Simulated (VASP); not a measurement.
Method: TPSS meta-GGA, VASP's PBE PAW potentials (set 64) (plane waves; VASP).

Input for VASP

POSCAR:
```
Sb
1
    3.9573420000    -2.1550000000     0.0000000000
    3.9573420000     2.1550000000     0.0000000000
    2.7838200000     0.0000000000     3.5432930000
Sb
2
Direct
  0.2335000000   0.2335000000   0.2335000000
  0.7665000000   0.7665000000   0.7665000000
```

INCAR:
```
SYSTEM=Sb
PREC=Accurate; ENCUT=400; LREAL=.FALSE.
LASPH=.TRUE.
EDIFF=1E-6; NELM=100; ALGO=Normal
LMAXMIX=4; LMIXTAU=.TRUE.
ISMEAR=1; SIGMA=0.1
METAGGA=TPSS
ISIF=2
LWAVE=.FALSE.; LCHARG=.FALSE.
```

### KPOINTS
```
Automatic mesh
0
Gamma
9 9 9
0 0 0
```

POTCAR, in this order: Sb (PBE.64 set). Program: vasp_std.

The resulting files:

### OSZICAR
```
       N       E                     dE             d eps       ncg     rms          rms(c)
DAV:   1     0.145379315729E+02    0.14538E+02   -0.32810E+03  1530   0.735E+02
DAV:   2    -0.228481822721E+02   -0.37386E+02   -0.36616E+02  2041   0.123E+02
DAV:   3    -0.242748057668E+02   -0.14266E+01   -0.13684E+01  1909   0.287E+01
DAV:   4    -0.242881018992E+02   -0.13296E-01   -0.13273E-01  2052   0.304E+00
DAV:   5    -0.242881785060E+02   -0.76607E-04   -0.76601E-04  1903   0.219E-01    0.331E+00
DAV:   6    -0.242078879954E+02    0.80291E-01   -0.32004E+00  1615   0.200E+01    0.200E+00
DAV:   7    -0.242293057439E+02   -0.21418E-01   -0.52922E-02  1844   0.210E+00    0.102E+00
DAV:   8    -0.241820426236E+02    0.47263E-01   -0.55493E-02  1548   0.275E+00    0.262E-01
DAV:   9    -0.242347322417E+02   -0.52690E-01   -0.39296E-02  1532   0.241E+00    0.467E-02
DAV:  10    -0.242380702632E+02   -0.33380E-02   -0.45560E-03  1540   0.793E-01    0.235E-02
DAV:  11    -0.242375075646E+02    0.56270E-03   -0.17689E-03  1565   0.520E-01    0.349E-02
DAV:  12    -0.242384564225E+02   -0.94886E-03   -0.50123E-04  1566   0.301E-01    0.112E-02
DAV:  13    -0.242384779329E+02   -0.21510E-04   -0.18645E-05  1719   0.416E-02    0.458E-03
DAV:  14    -0.242384861127E+02   -0.81798E-05   -0.77579E-06  1544   0.411E-02    0.400E-03
DAV:  15    -0.242384882897E+02   -0.21770E-05   -0.14169E-06  1143   0.159E-02    0.131E-03
DAV:  16    -0.242384893657E+02   -0.10759E-05   -0.53091E-07   774   0.103E-02    0.390E-04
DAV:  17    -0.242384895155E+02   -0.14980E-06   -0.11051E-07   769   0.424E-03
   1 F= -.24238490E+02 E0= -.24238363E+02  d E =-.378105E-03
```

### OUTCAR
```
------------------------ aborting loop because EDIFF is reached ----------------------------------------
  FORCE on cell =-STRESS in cart. coord.  units (eV):
  Direction    XX          YY          ZZ          XY          YZ          ZX
  --------------------------------------------------------------------------------------
  Total        0.6528617      0.7759571      0.7624549     -0.0000000      0.0000000     -0.0407688
  in kB       17.3078778     20.5712347     20.2132803     -0.0000000      0.0000000     -1.0808123
  external PRESSURE =      19.3641309 kB  Pullay stress =       0.0000000 kB
  volume of cell :       60.43
      direct lattice vectors                 reciprocal lattice vectors
     3.957342000 -2.155000000  0.000000000     0.126347432 -0.232018561 -0.099265996
     3.957342000  2.155000000  0.000000000     0.126347432  0.232018561 -0.099265996
     2.783820000  0.000000000  3.543293000     0.000000000  0.000000000  0.282223344
 POSITION                                       TOTAL-FORCE (eV/Angst)
 -----------------------------------------------------------------------------------
      2.49810      0.00000      0.82736         0.137519      0.000000      0.045546
      8.20040      0.00000      2.71593        -0.137519      0.000000     -0.045546
 -----------------------------------------------------------------------------------
    total drift:                               -0.000000      0.000000     -0.000000
  FREE ENERGIE OF THE ION-ELECTRON SYSTEM (eV)
  ---------------------------------------------------
  free  energy   TOTEN  =       -24.2384895155 eV

  energy  without entropy=      -24.2381114104  energy(sigma->0) =      -24.23836348
```
(Selected blocks of OUTCAR.)

### OUTCAR
```
 val. band max:        7.2329913166   @ k =   0.3333   0.2222   0.2222

 cond. band min:       7.2730700632   @ k =   0.4444  -0.0000   0.0000


 Fermi energy:         7.2561333871

 k-point     1 :       0.0000    0.0000    0.0000
  band No.  band energies     occupation
      1      -5.5989      2.00000
      2       2.4823      2.00000
      3       5.1926      2.00000
      4       5.4496      2.00000
      5       5.4496      2.00000
      6       9.3376      0.00000
      7       9.9697      0.00000
      8       9.9697      0.00000
      9      12.3813      0.00000

 k-point     2 :       0.1111   -0.0000   -0.0000
  band No.  band energies     occupation
      1      -5.4604      2.00000
      2       1.8696      2.00000
      3       5.2282      2.00000
      4       5.4141      2.00000
      5       5.6812      2.00000
      6       9.2732      0.00000
      7       9.6058      0.00000
      8       9.6581      0.00000
      9      11.8184      0.00000

 k-point     3 :       0.2222   -0.0000    0.0000
  band No.  band energies     occupation
      1      -5.0480      2.00000
      2       0.5862      2.00000
      3       5.2305      2.00000
      4       5.3430      2.00000
      5       6.0931      2.00000
      6       8.6979     -0.00000
      7       8.8673     -0.00000
      8       8.9402     -0.00000
      9      11.9203      0.00000

 k-point     4 :       0.3333    0.0000   -0.0000
  band No.  band energies     occupation
      1      -4.3740      2.00000
      2      -0.8277      2.00000
      3       5.2903      2.00000
      4       5.2947      2.00000
      5       6.4258      2.00000
      6       7.9378     -0.00000
      7       8.0402     -0.00000
      8       8.2518     -0.00000
      9      12.8517      0.00000

 k-point     5 :       0.4444   -0.0000    0.0000
  band No.  band energies     occupation
      1      -3.4973      2.00000
      2      -2.1107      2.00000
      3       5.2836      2.00000
...
```

Unless said otherwise, spin-orbit coupling is left out, though it shifts the bands of the heavy elements here.

The compound is Sb in the a7 structure, a semimetal. The printed band edges are only the sampled levels nearest the Fermi energy on the 9×9×9 mesh, so the small spacing between them is not a band gap. The cell was not relaxed at this level. The run is one of a series of settings (GGA removed, LMIXTAU = .TRUE., METAGGA = TPSS against the base run), some of them coarse on purpose.
